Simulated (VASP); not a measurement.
Set up this calculation in VASP 6.6.1, as an ASE script.

- Task: single point
- Functional: PBE
- Dispersion: TS
- Potentials or basis: VASP PAW PBE potentials, release 64 (B, Br)
- Cutoff: 520 eV
- k mesh: 8 × 8 × 8
- Occupations: tetrahedron
- Spin: no spin polarisation
- Further INCAR settings: ALGO = Fast; EDIFF = 1.00e-06; NBANDS = 16

The structure of BBr2 lies in BBr2.cif:

```cif
data_BBr2
_cell_length_a 4.90623088
_cell_length_b 4.90623088
_cell_length_c 6.20108542
_cell_angle_alpha 90.00000000
_cell_angle_beta 90.00000000
_cell_angle_gamma 90.00000000
_space_group_name_H-M_alt 'I4/mmm'
_space_group_name_Hall '-I 4 2'
_space_group_IT_number 139
loop_
_space_group_symop_operation_xyz
'x,y,z'
'-x,-y,-z'
'-y,x,z'
'y,-x,-z'
'-x,-y,z'
'x,y,-z'
'y,-x,z'
'-y,x,-z'
'x,-y,-z'
'-x,y,z'
'-y,-x,-z'
'y,x,z'
'-x,y,-z'
'x,-y,z'
'y,x,-z'
'-y,-x,z'
'x+1/2,y+1/2,z+1/2'
'-x+1/2,-y+1/2,-z+1/2'
'-y+1/2,x+1/2,z+1/2'
'y+1/2,-x+1/2,-z+1/2'
'-x+1/2,-y+1/2,z+1/2'
'x+1/2,y+1/2,-z+1/2'
'y+1/2,-x+1/2,z+1/2'
'-y+1/2,x+1/2,-z+1/2'
'x+1/2,-y+1/2,-z+1/2'
'-x+1/2,y+1/2,z+1/2'
'-y+1/2,-x+1/2,-z+1/2'
'y+1/2,x+1/2,z+1/2'
'-x+1/2,y+1/2,-z+1/2'
'x+1/2,-y+1/2,z+1/2'
'y+1/2,x+1/2,-z+1/2'
'-y+1/2,-x+1/2,z+1/2'
loop_
_atom_site_label
_atom_site_type_symbol
_atom_site_symmetry_multiplicity
_atom_site_Wyckoff_symbol
_atom_site_fract_x
_atom_site_fract_y
_atom_site_fract_z
_atom_site_occupancy
B1 B 2 a 0.0000000000 0.0000000000 0.0000000000 1
Br1 Br 4 d 0.0000000000 0.5000000000 0.2500000000 1
```

The cell was built by a generator and needn't be a form met in nature.

The cell isn't the ideal one: volume scaled by 1.15.

These files were run (other wordings do the same):

run.py

```python
from ase.calculators.vasp import Vasp
from ase.dft.bandgap import bandgap
from ase.io import read

atoms = read('BBr2.cif', primitive_cell=True, subtrans_included=False)
calc = Vasp(
    directory='calc',
    xc='pbe',
    pp='PBE',
    setups='recommended',
    prec='Accurate',
    encut=520,
    ediff=1e-06,
    ismear=-5,
    sigma=0.05,
    lreal=False,
    lasph=True,
    nelm=80,
    algo='Fast',
    isif=2,
    lwave=False,
    lcharg=True,
    ivdw=2,
    lelf=True,
    lvhar=True,
    kpts=[8, 8, 8],
    gamma=True,
    nbands=16,
)
atoms.calc = calc

print('energy (eV):', atoms.get_potential_energy())
print('free energy (eV):', atoms.get_potential_energy(force_consistent=True))
print('forces (eV/A):')
print(atoms.get_forces())
print('stress (eV/A^3, Voigt):', atoms.get_stress())
print('Fermi level (eV):', calc.get_fermi_level())
gap, top, bottom = bandgap(calc)
print('band gap (eV):', gap, 'from (spin, k, band)', top, 'to', bottom)
```

Potentials or basis: VASP PAW PBE potentials, release 64 (B, Br).

Command:

```console
$ python run.py
```

It gave:

```
Pressure                   : -2.2 GPa
Band gap on the k mesh     : none (metal or under the smearing width)
Hirshfeld charges          : B +0.09; Br -0.04 e
Dispersion energy per atom : -0.107 eV
```

Caveat: atom-pairwise D2, TS and ULG terms overbind metals; an odd number of electrons without spin polarisation forces a metal; a magnetic or distorted state may lie lower; pairwise dispersion overbinds metals, which lowers pressure and volume; tetrahedron occupations give inexact forces and stress in metals.

Run time: 44 s on 1 thread of Intel(R) Xeon(R) 6975P-C (Granite Rapids), on a shared host, peak memory 0.24 GiB.
